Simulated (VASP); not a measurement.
Given:

```
MnSi
1.0
    4.48425     0.00000     0.00000
    0.00000     4.48425     0.00000
    0.00000     0.00000     4.48425
Mn Si
4 4
Direct
  0.36354   0.13646   0.86354
  0.13646   0.86354   0.36354
  0.86354   0.36354   0.13646
  0.63646   0.63646   0.63646
  0.65422   0.84578   0.15422
  0.84578   0.15422   0.65422
  0.15422   0.65422   0.84578
  0.34578   0.34578   0.34578
```

Method: PBE GGA, VASP's PBE PAW potentials (set 64) (plane waves; VASP). Numerical set-up: 300 eV cut-off, 8×8×8 Γ-centred mesh, Gaussian smearing of 0.14 eV, potentials Mn_pv Si.

At this cut-off the stress carries a Pulay error, which pulls relaxed volumes low. The run has a spin-polarised start. It ends ferromagnetic. Other spin orders were not tried in this run.

Which forces act on the atoms, in eV/Å?

```csv
atom,Fx,Fy,Fz
Mn1,-0.061,0.061,-0.061
Mn2,0.061,-0.061,-0.061
Mn3,-0.061,-0.061,0.061
Mn4,0.061,0.061,0.061
Si5,0.034,-0.034,0.034
Si6,-0.034,0.034,0.034
Si7,0.034,0.034,-0.034
Si8,-0.034,-0.034,-0.034
```

Give the stress tensor in GPa (positive for a compressed cell).

```
4.21  0.00  0.00
0.00  4.21  0.00
0.00  0.00  4.21
```
The pressure is its mean diagonal, 4.21 GPa.

The structure comes from a computed database's MnSi entry; how it stands against other phases isn't given here. The cell was not relaxed at this level.
